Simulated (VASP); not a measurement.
Computed with PBEsol GGA, VASP's PBE PAW potentials (set 64) (plane waves; VASP).

Input for VASP

### KPOINTS
```
Automatic
0
Gamma
6 6 6
0 0 0
```

POSCAR:
```
PdF4
1
    0.0000000000     4.6880320816     2.9079007482
    4.5925785492     0.0000000000     2.9079007482
    4.5925785492     4.6880320816     0.0000000000
Pd F
2 8
Direct
  0.3320643424   0.3320643424   0.6679356576
  0.5820643424   0.5820643424   0.9179356576
  0.7079521830   0.7145871230   1.0321505909
  0.7145871230   0.7079521830   0.5453101032
  0.7046898968   0.2178494091   0.5354128770
  0.2178494091   0.7046898968   0.5420478170
  0.7413677398   0.2270286119   0.0180503621
  0.2270286119   0.7413677398   1.0135532863
  0.2364467137   0.2319496379   0.0229713881
  0.2319496379   0.2364467137   0.5086322602
```

### INCAR
```
NELM  =  100   ! most electronic steps
ALGO  =  Normal   ! blocked Davidson
LASPH  =  .TRUE.   ! aspherical one-centre terms
ISMEAR  =  0   ! Gaussian
EDIFF  =  1E-7   ! SCF stop (eV)
PREC  =  Accurate
LREAL  =  .FALSE.
ENCUT  =  520   ! plane-wave cut-off (eV)
SIGMA  =  0.01   ! width (eV)
LMAXMIX  =  4   ! l cut-off of mixed one-centre charges
GGA  =  PS
DIPOL  =  0.123 0.137 0.151
LWAVE  =  .FALSE.
SYSTEM  =  PdF4
LCALCPOL  =  .TRUE.
LCHARG  =  .FALSE.
ISIF  =  2
```

POTCAR, in this order: Pd F (PBE.64 set). Program: vasp_std.

The resulting files:

**OSZICAR**
```
       N       E                     dE             d eps       ncg     rms          rms(c)
DAV:   1     0.613816056981E+03    0.61382E+03   -0.44615E+04  4140   0.166E+03
DAV:   2    -0.711214485469E+01   -0.62093E+03   -0.59901E+03  4743   0.403E+02
DAV:   3    -0.456364313716E+02   -0.38524E+02   -0.38243E+02  4530   0.108E+02
DAV:   4    -0.460507589609E+02   -0.41433E+00   -0.41397E+00  4588   0.120E+01
DAV:   5    -0.460565626924E+02   -0.58037E-02   -0.58027E-02  4515   0.134E+00    0.593E+01
DAV:   6    -0.359195499446E+02    0.10137E+02   -0.52142E+01  4425   0.613E+01    0.379E+01
DAV:   7    -0.342006678622E+02    0.17189E+01   -0.11850E+01  4400   0.364E+01    0.217E+01
DAV:   8    -0.338830852348E+02    0.31758E+00   -0.21596E+00  4540   0.129E+01    0.470E+00
DAV:   9    -0.338546813377E+02    0.28404E-01   -0.46311E-01  4956   0.412E+00    0.211E+00
DAV:  10    -0.338448100414E+02    0.98713E-02   -0.40386E-02  4585   0.130E+00    0.105E+00
DAV:  11    -0.338400481833E+02    0.47619E-02   -0.29644E-02  4450   0.122E+00    0.343E-01
DAV:  12    -0.338394681235E+02    0.58006E-03   -0.45099E-03  5123   0.484E-01    0.152E-01
DAV:  13    -0.338394431228E+02    0.25001E-04   -0.70959E-04  4465   0.157E-01    0.299E-02
DAV:  14    -0.338394370336E+02    0.60892E-05   -0.67067E-05  4525   0.481E-02    0.101E-02
DAV:  15    -0.338394373290E+02   -0.29541E-06   -0.45251E-06  4550   0.129E-02    0.498E-03
DAV:  16    -0.338394373652E+02   -0.36158E-07   -0.50817E-07  4188   0.593E-03
   1 F= -.33839437E+02 E0= -.33839437E+02  d E =-.855447E-37
```

File OUTCAR:
```
------------------------ aborting loop because EDIFF is reached ----------------------------------------
  FORCE on cell =-STRESS in cart. coord.  units (eV):
  Direction    XX          YY          ZZ          XY          YZ          ZX
  --------------------------------------------------------------------------------------
  Total       24.1195604     24.6950497     -0.1092724      0.0000000      0.0000000      0.0000000
  in kB      308.6194030    315.9830186     -1.3981837      0.0000000      0.0000000      0.0000000
  external PRESSURE =     207.7347460 kB  Pullay stress =       0.0000000 kB
  volume of cell :      125.22
      direct lattice vectors                 reciprocal lattice vectors
     0.000000000  4.688032082  2.907900748    -0.108871301  0.106654560  0.171945346
     4.592578549  0.000000000  2.907900748     0.108871301 -0.106654560  0.171945346
     4.592578549  4.688032082  0.000000000     0.108871301  0.106654560 -0.171945346
 POSITION                                       TOTAL-FORCE (eV/Angst)
 -----------------------------------------------------------------------------------
      4.59258      4.68803      1.93122        -0.000000     -0.000000     -3.064472
      6.88887      7.03205      3.38517        -0.000000      0.000000     -3.064472
      3.42945      3.46963      4.13660         1.986952      1.985617      1.000578
      5.75571      5.90644      4.13660        -1.986952     -1.985617      1.000578
      3.45942      5.81364      2.68265        -1.986952      1.985617      1.000578
      5.72574      3.56242      2.68265         1.986952     -1.985617      1.000578
      1.12554      3.56018      2.81600        -2.745776      2.861134      0.531657
      3.46703      1.12786      2.81600         2.745776     -2.861134      0.531657
      1.17074      1.21616      1.36205         2.745776      2.861134      0.531657
      3.42183      3.47187      1.36205        -2.745776     -2.861134      0.531657
 -----------------------------------------------------------------------------------
    total drift:                               -0.000027      0.000003     -0.000193
  FREE ENERGIE OF THE ION-ELECTRON SYSTEM (eV)
  ---------------------------------------------------
  free  energy   TOTEN  =       -33.8394373652 eV

  energy  without entropy=      -33.8394373652  energy(sigma->0) =      -33.83943737

            Ionic dipole moment: p[ion]=(   -13.26337    -8.55097   -13.17636 ) |e| Angst

 Total electronic dipole moment: p[elc]=(     4.59258     4.68803     0.20666 ) |e| Angst
```
(Selected blocks of OUTCAR.)

The structure comes from a computed database's PdF4 entry (Fdd2); how it stands against other phases isn't given here. It was relaxed first.
